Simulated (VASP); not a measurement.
Here is a VASP 6.6.1 calculation.

Contents of INCAR:

```
PREC     = Accurate       # precision mode
ENCUT    = 520            # plane-wave cutoff, eV
EDIFF    = 1E-7           # SCF threshold, eV
ISMEAR   = -1             # smearing method
SIGMA    = 0.1            # smearing width, eV
LREAL    = F              # projectors in reciprocal space
LASPH    = T              # aspherical terms in the spheres
NELM     = 80             # most SCF steps
ALGO     = Fast           # electronic algorithm
ISIF     = 2              # what is computed and relaxed
LWAVE    = F              # write WAVECAR
LCHARG   = F              # write CHGCAR
GGA      = PE             # functional
NBANDS   = 32             # bands
```

KPOINTS

```
regular mesh
0
Gamma
  4 3 2
```

POSCAR

```
LuSi2Os2
1.0
    4.1430110000      0.0000000000      0.0000000000
    2.0871290000      5.2303480000      0.0000000000
    0.0000000000      0.0000000000     12.5826730000
Os Lu Si
2 1 2
Direct
    0.1255275030      0.6804170583      0.2079674168
    0.7326985736      0.5541994529      0.0465673709
    0.8511423908      0.2776511238      0.2419206158
    0.3640135687      0.3481336232      0.0630484477
    0.5343655583      0.9170863965      0.1606486952
```

Potentials or basis: VASP PAW PBE potentials, release 64 (Os, Lu, Si).

Launch:

```console
$ cat potpaw_PBE.64/Os/POTCAR potpaw_PBE.64/Lu/POTCAR potpaw_PBE.64/Si/POTCAR > POTCAR
$ mpirun -np 1 vasp_std > vasp.out
```

(1) What does it give for the largest force?

(2) Estimate the band gap on the k mesh.

Results:

(1) 2.213 eV/Å.

(2) none (metal or under the smearing width).

Caveat: the k mesh is coarse (spacing up to 0.41 Å⁻¹), so the values aren't converged.

Cost: the PBE single point behind this (5 atoms in its input) took 8.1 min (wall time) on one MPI rank of Intel Xeon Platinum 8488C (Sapphire Rapids). The host was shared with other jobs, which can slow a run.
